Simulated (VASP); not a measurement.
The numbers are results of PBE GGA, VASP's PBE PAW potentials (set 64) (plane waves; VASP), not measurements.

A VASP calculation is set up with these files.

**INCAR**
```
# general
SYSTEM  = SiC
PREC    = Accurate
ENCUT   = 620
LREAL   = .False.
LASPH   = .True.

# electronic loop
EDIFF   = 1E-6
NELM    = 100
ALGO    = Normal

# smearing
ISMEAR  = 0
SIGMA   = 0.05

# functional
GGA     = PE

# ions
IBRION  = 2
NSW     = 40
ISIF    = 3
EDIFFG  = -0.02
PSTRESS = 300

# output
LWAVE   = .False.
LCHARG  = .False.
```

File POSCAR:
```
SiC
1.0
  1.4886266262  -2.5783766924   0.0000000000
  1.4886266262   2.5783766924   0.0000000000
  0.0000000000   0.0000000000   4.8829628049
Si C
2 2
Cart
  1.4886266262  -0.8594606164   2.4396166766
  1.4886266262   0.8594606164   4.8810980790
  1.4886266262  -0.8594606164   4.2744571801
  1.4886266262   0.8594606164   1.8329757777
```

File KPOINTS:
```
Automatic mesh
0
Gamma
9 9 5
0 0 0
```

POTCAR, in this order: Si C (PBE.64 set). Program: vasp_std.

Question: Predict the energy per atom (σ→0) and band gap (on the k-mesh).

Answer: 
- energy per atom (σ→0): -7.431 eV/atom
- band gap (on the k-mesh): 2.09 eV

**OSZICAR**
```
...
DAV:   7    -0.297420754638E+02    0.17020E+00   -0.11739E+00  1100   0.735E+00    0.268E+00
DAV:   8    -0.297248378522E+02    0.17238E-01   -0.55771E-02  1028   0.177E+00    0.543E-01
DAV:   9    -0.297241640143E+02    0.67384E-03   -0.59027E-03  1068   0.607E-01    0.130E-01
DAV:  10    -0.297243810590E+02   -0.21704E-03   -0.55746E-04  1040   0.178E-01    0.513E-02
DAV:  11    -0.297243915491E+02   -0.10490E-04   -0.67395E-05  1024   0.686E-02    0.121E-02
DAV:  12    -0.297243925908E+02   -0.10417E-05   -0.35033E-06  1064   0.143E-02    0.243E-03
DAV:  13    -0.297243928542E+02   -0.26344E-06   -0.12994E-07   628   0.325E-03
   1 F= -.22705700E+02 E0= -.22705700E+02  d E =-.227057E+02
```

The compound is SiC in the wurtzite structure, the rare 2H polytype. It was relaxed first under an external pressure of 30 GPa. F and E0 in the last line of OSZICAR include the pressure–volume term, so they are enthalpies, unlike the energies in the DAV lines.
